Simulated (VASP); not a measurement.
```
WSe2
1.0
    3.32259     0.00000     0.00000
   -1.66129     2.87744     0.00000
    0.00000     0.00000    13.74818
W Se
2 4
Direct
  0.66667   0.33333   0.75000
  0.33333   0.66667   0.25000
  0.33333   0.66667   0.87100
  0.66667   0.33333   0.12900
  0.66667   0.33333   0.37100
  0.33333   0.66667   0.62900
```

All values below come from PBE GGA, VASP's PBE PAW potentials (set 64) (plane waves; VASP 6.6.1). Settings: 300 eV cut-off, 6×6×2 Γ-centred mesh, Gaussian smearing of 0.010 eV, potentials W_sv Se.

At this cut-off the stress carries a Pulay error, which pulls relaxed volumes low. Energy and stress use the plane-wave basis of the starting cell.

Q: The ions, cell shape and volume are relaxed. Predict the relaxed structure.

A: 
```
WSe2
1.0
    3.32080     0.00000     0.00000
   -1.66040     2.87590     0.00000
    0.00000     0.00000    14.18535
W Se
2 4
Direct
  0.66667   0.33333   0.75000
  0.33333   0.66667   0.25000
  0.33333   0.66667   0.86845
  0.66667   0.33333   0.13155
  0.66667   0.33333   0.36845
  0.33333   0.66667   0.63155
```
Space group P6_3/mmc (194), at a tolerance of 0.03 Å.

Q: How do energy and volume change from the first to the last step?

A: The energy (σ→0) changes by -2.4 meV/atom and the volume by +3.1 %, in 21 ionic steps.

The structure comes from a computed database's WSe2 entry; how it stands against other phases isn't given here. This run relaxes it. WSe2 is layered, and PBE without a dispersion correction misses most of the attraction between layers, so the relaxed c and volume aren't reliable predictions of the real crystal's. The weak binding also makes c sensitive to the Pulay error. Symmetry was kept, so distortions that lower it aren't found. The run is one of a series of settings (EDIFFG = -0.01, IBRION = 2, ISIF = 3, NSW = 50 against the base run), some of them coarse on purpose.
